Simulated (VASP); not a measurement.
# CH₂I₂: constrained RPA: how the levels kept from screening move one pair's Coulomb integrals

CH₂I₂, molecule in box, 5 atoms in the cell. PBE, constrained RPA for the effective Coulomb interaction; PAW potentials I_GW, C_GW, H_GW (PBE set).

Room added around the molecule (Å): 8; Target states: HOMO and LUMO; Empty bands asked for: 341; Cutoff of the response function (eV): 80.

## Input

INCAR.step1:
```
  ALGO = Normal
  EDIFF = 1E-7
  ENCUT = 420
  GGA = PE
  ISMEAR = -1
  LASPH = True
  LCHARG = False
  LWAVE = True
  NELM = 150
  PREC = Accurate
  SIGMA = 0.02
```

INCAR.step2, as INCAR.step1 but for:
```
- NELM = 150
+ LOPTICS = True
+ NBANDS = 351
+ NELM = 40
+ NELMIN = 12
```

INCAR.step3:
```
  ALGO = CRPA
  ENCUT = 420
  ENCUTGW = 80
  GGA = PE
  ISMEAR = -1
  LASPH = True
  LCHARG = False
  LOCALIZED_BASIS = BLOCH
  LWAVE = False
  NBANDS = 352
  NTARGET_STATES = 10 11
  PREC = Accurate
  PRECFOCK = Fast
  SIGMA = 0.02
```

INCAR.step4, as INCAR.step3 but for:
```
+ NCRPA_BANDS = 10 11
```

INCAR.step5 to INCAR.step6 change the same tag again: NCRPA_BANDS = 9 10 11 12, 8 9 10 11 12 13.

KPOINTS:
```
k-points
0
Gamma
  1 1 1
```

POSCAR:
```
H2CI2
1.0
   10.6100000000      0.0000000000      0.0000000000
    0.0000000000     10.1300000000      0.0000000000
    0.0000000000      0.0000000000     10.5700000000
I C H
2 1 2
Direct
    0.3805513600      0.3951135200      0.6217360400
    0.6230867100      0.4981342500      0.4073084200
    0.4292035800      0.5026456000      0.4564947900
    0.4037276100      0.6048864800      0.4725685800
    0.3769132900      0.4604146100      0.3782639600
```

Commands (each step's output is kept before the next begins):
```
cat potpaw_PBE.64/I_GW/POTCAR potpaw_PBE.64/C_GW/POTCAR potpaw_PBE.64/H_GW/POTCAR > POTCAR
cp INCAR.step1 INCAR
mpirun -np 4 vasp_std > vasp.out
cp INCAR.step2 INCAR
mpirun -np 4 vasp_std > vasp.out
cp INCAR.step3 INCAR
mpirun -np 4 vasp_std > vasp.out
rm WFULL*.tmp
cp INCAR.step4 INCAR
mpirun -np 4 vasp_std > vasp.out
rm WFULL*.tmp
cp INCAR.step5 INCAR
mpirun -np 4 vasp_std > vasp.out
rm WFULL*.tmp
cp INCAR.step6 INCAR
mpirun -np 4 vasp_std > vasp.out
```

## Result

- Smallest screened Coulomb mean in the table (eV): 5.66
- Largest (eV): 5.69

The same integrals with different levels kept from screening:

| Transitions left out of the screening | Number of target states | Screened Coulomb mean (eV) | Screened exchange between states (eV) | Bare exchange between states (eV) |
|---|---|---|---|---|
| nothing | 2 | 5.66 | 0.20 | 0.41 |
| HOMO and LUMO (bands 10 to 11) | 2 | 5.67 | 0.26 | 0.41 |
| HOMO-1 to LUMO+1 (bands 9 to 12) | 2 | 5.67 | 0.26 | 0.41 |
| HOMO-2 to LUMO+2 (bands 8 to 13) | 2 | 5.69 | 0.26 | 0.41 |

Target levels:

| Band | Energy (eV) | Occupation |
|---|---|---|
| 10 | -5.56 | 1.00 |
| 11 | -2.04 | 0.00 |

VASP 6.6.1 took 284 s on 4 cores (AMD EPYC 7R43 (Zen 3)), a shared host.
